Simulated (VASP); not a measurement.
Level of theory: PBE GGA, VASP's PBE PAW potentials (set 64) (plane waves; VASP 6.6.1).

VASP input:

### POSCAR
```
PtAs2
1.0
  6.0183570000   0.0000000000   0.0000000000
  0.0000000000   6.0183570000   0.0000000000
  0.0000000000   0.0000000000   6.0183570000
As Pt
8 4
Direct
  0.6170000000   0.8830000000   0.1170000000
  0.1170000000   0.6170000000   0.8830000000
  0.6170000000   0.6170000000   0.6170000000
  0.3830000000   0.3830000000   0.3830000000
  0.8830000000   0.1170000000   0.6170000000
  0.8830000000   0.3830000000   0.1170000000
  0.1170000000   0.8830000000   0.3830000000
  0.3830000000   0.1170000000   0.8830000000
  0.0000000000   0.5000000000   0.5000000000
  0.5000000000   0.0000000000   0.5000000000
  0.0000000000   0.0000000000   0.0000000000
  0.5000000000   0.5000000000   0.0000000000
```

### INCAR
```
# general
SYSTEM =PtAs2
PREC   =Accurate
ENCUT  =300
LREAL  =F
LASPH  =T

# electronic loop
EDIFF  =1E-6
NELM   =100
ALGO   =Normal
LMAXMIX=6

# smearing
ISMEAR =0
SIGMA  =0.01

# functional
GGA    =PE

# ions
ISIF   =2

# output
LWAVE  =F
LCHARG =F
```

### KPOINTS
```
Automatic mesh
0
Gamma
4 4 4
0 0 0
```

POTCAR, in this order: As Pt (PBE.64 set). Program: vasp_std.

The resulting files:

**OUTCAR**
```
 ion  position               nearest neighbor table
   1  0.617  0.883  0.117-   8 2.44  10 2.51  11 2.51  12 2.51
   2  0.117  0.617  0.883-   6 2.44   9 2.51  11 2.51  12 2.51
   3  0.617  0.617  0.617-   4 2.44   9 2.51  10 2.51  12 2.51
   4  0.383  0.383  0.383-   3 2.44   9 2.51  10 2.51  12 2.51
   5  0.883  0.117  0.617-   7 2.44   9 2.51  10 2.51  11 2.51
   6  0.883  0.383  0.117-   2 2.44   9 2.51  11 2.51  12 2.51
   7  0.117  0.883  0.383-   5 2.44   9 2.51  10 2.51  11 2.51
   8  0.383  0.117  0.883-   1 2.44  10 2.51  11 2.51  12 2.51
   9  0.000  0.500  0.500-   2 2.51   3 2.51   4 2.51   5 2.51   6 2.51   7 2.51
  10  0.500  0.000  0.500-   1 2.51   3 2.51   4 2.51   5 2.51   7 2.51   8 2.51
  11  0.000  0.000  0.000-   1 2.51   2 2.51   5 2.51   6 2.51   7 2.51   8 2.51
  12  0.500  0.500  0.000-   1 2.51   2 2.51   3 2.51   4 2.51   6 2.51   8 2.51
  LATTYP: Found a simple cubic cell.
 ALAT       =     6.0183570000
 Subroutine PRICEL returns:
 Original cell was already a primitive cell.
 Subroutine GETGRP returns: Found 24 space group operations
The static configuration has the point symmetry S_6 .
 The point group associated with its full space group is T_h .
The dynamic configuration has the point symmetry S_6 .
 Subroutine INISYM returns: Found 24 space group operations
 Subroutine IBZKPT returns following result:
 Found     11 irreducible k-points:

...
```

File OSZICAR:
```
       N       E                     dE             d eps       ncg     rms          rms(c)
DAV:   1     0.301498481352E+03    0.30150E+03   -0.25620E+04  1056   0.942E+02
DAV:   2    -0.518211907632E+02   -0.35332E+03   -0.33628E+03  1256   0.215E+02
DAV:   3    -0.707790039045E+02   -0.18958E+02   -0.18604E+02  1296   0.480E+01
DAV:   4    -0.711641027766E+02   -0.38510E+00   -0.38233E+00  1248   0.695E+00
DAV:   5    -0.711770957124E+02   -0.12993E-01   -0.12981E-01  1296   0.113E+00    0.217E+01
DAV:   6    -0.686121539765E+02    0.25649E+01   -0.21658E+01  1224   0.249E+01    0.940E+00
DAV:   7    -0.681046836796E+02    0.50747E+00   -0.33682E+00  1152   0.103E+01    0.522E+00
DAV:   8    -0.680312435699E+02    0.73440E-01   -0.33640E-01  1232   0.213E+00    0.124E+00
DAV:   9    -0.680112103195E+02    0.20033E-01   -0.65808E-02  1200   0.149E+00    0.326E-01
DAV:  10    -0.680120170769E+02   -0.80676E-03   -0.63808E-03  1192   0.316E-01    0.994E-02
DAV:  11    -0.680120609815E+02   -0.43905E-04   -0.67672E-04  1296   0.123E-01    0.254E-02
DAV:  12    -0.680120455862E+02    0.15395E-04   -0.11271E-04  1192   0.573E-02    0.654E-03
DAV:  13    -0.680120462266E+02   -0.64038E-06   -0.11189E-05  1176   0.121E-02    0.253E-03
DAV:  14    -0.680120460186E+02    0.20799E-06   -0.72112E-07   720   0.449E-03
   1 F= -.68012046E+02 E0= -.68012046E+02  d E =-.476138E-20
```

OUTCAR:
```
------------------------ aborting loop because EDIFF is reached ----------------------------------------
  FORCE on cell =-STRESS in cart. coord.  units (eV):
  Direction    XX          YY          ZZ          XY          YZ          ZX
  --------------------------------------------------------------------------------------
  Total        3.6064310      3.6064310      3.6064310      0.0000000      0.0000000      0.0000000
  in kB       26.5066210     26.5066210     26.5066210      0.0000000      0.0000000      0.0000000
  external PRESSURE =      26.5066210 kB  Pullay stress =       0.0000000 kB
  volume of cell :      217.99
      direct lattice vectors                 reciprocal lattice vectors
     6.018357000  0.000000000  0.000000000     0.166158305  0.000000000  0.000000000
     0.000000000  6.018357000  0.000000000     0.000000000  0.166158305  0.000000000
     0.000000000  0.000000000  6.018357000     0.000000000  0.000000000  0.166158305
  FREE ENERGIE OF THE ION-ELECTRON SYSTEM (eV)
  ---------------------------------------------------
  free  energy   TOTEN  =       -68.0120460186 eV

  energy  without entropy=      -68.0120460186  energy(sigma->0) =      -68.01204602
```
(Selected blocks of OUTCAR.)

At this cut-off the stress carries a Pulay error, which pulls relaxed volumes low.

The structure is a typed PtAs2 crystal. The cell was not relaxed at this level.
